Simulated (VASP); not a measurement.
These are PBE GGA, VASP's PBE PAW potentials (set 64) (plane waves; VASP) values and carry that method's errors.

VASP input:

### POSCAR
```
EuS
1
    0.0000000000     2.9670992571     2.9670992571
    2.9670992571     0.0000000000     2.9670992571
    2.9670992571     2.9670992571     0.0000000000
Eu S
1 1
Direct
  0.0000000000   0.0000000000   0.0000000000
  0.5000000000   0.5000000000   0.5000000000
```

KPOINTS:
```
Regular mesh
0
gamma
 6 6 6
0 0 0
```

### INCAR
```
! general
SYSTEM   =  EuS
PREC     =  Accurate
ENCUT    =  520
LREAL    =  .FALSE.
LASPH    =  .TRUE.

! electronic loop
EDIFF    =  1E-6
NELM     =  100
ALGO     =  Normal
LMAXMIX  =  6

! smearing
ISMEAR   =  0
SIGMA    =  0.05

! functional
GGA      =  PE

! output
LWAVE    =  .TRUE.
LCHARG   =  .FALSE.
```

POTCAR, in this order: Eu_2 S (PBE.64 set). Program: vasp_std.

The 4f electrons are frozen in the core of the lanthanide potential, so 4f levels, which can set the real gap, and their magnetism are missing.

Problem. Predict the energy per atom (σ→0), pressure, band gap (on the k-mesh).

Solution. 
```
Property                          Result
------------------------  --------------
energy per atom (σ→0)     -5.315 eV/atom
band gap (on the k-mesh)         2.09 eV
pressure                       -1.58 GPa
```

OSZICAR:
```
...
DAV:   6    -0.106109678616E+02    0.30937E+00   -0.93535E-01   560   0.564E+00    0.906E+00
DAV:   7    -0.106249396955E+02   -0.13972E-01   -0.16761E-01   592   0.273E+00    0.322E+00
DAV:   8    -0.106290425456E+02   -0.41029E-02   -0.21574E-02   527   0.101E+00    0.152E-01
DAV:   9    -0.106294386766E+02   -0.39613E-03   -0.79785E-04   488   0.244E-01    0.121E-01
DAV:  10    -0.106297739408E+02   -0.33526E-03   -0.48294E-04   462   0.168E-01    0.717E-02
DAV:  11    -0.106297636962E+02    0.10245E-04   -0.80382E-05   565   0.550E-02    0.222E-02
DAV:  12    -0.106297644177E+02   -0.72143E-06   -0.34041E-06   498   0.160E-02
   1 F= -.10629764E+02 E0= -.10629764E+02  d E =-.842275E-14
```

The compound is EuS in the rock salt structure. The cell is not at the equilibrium volume of these settings: the pressure of -1.58 GPa means that it would shrink if relaxed.
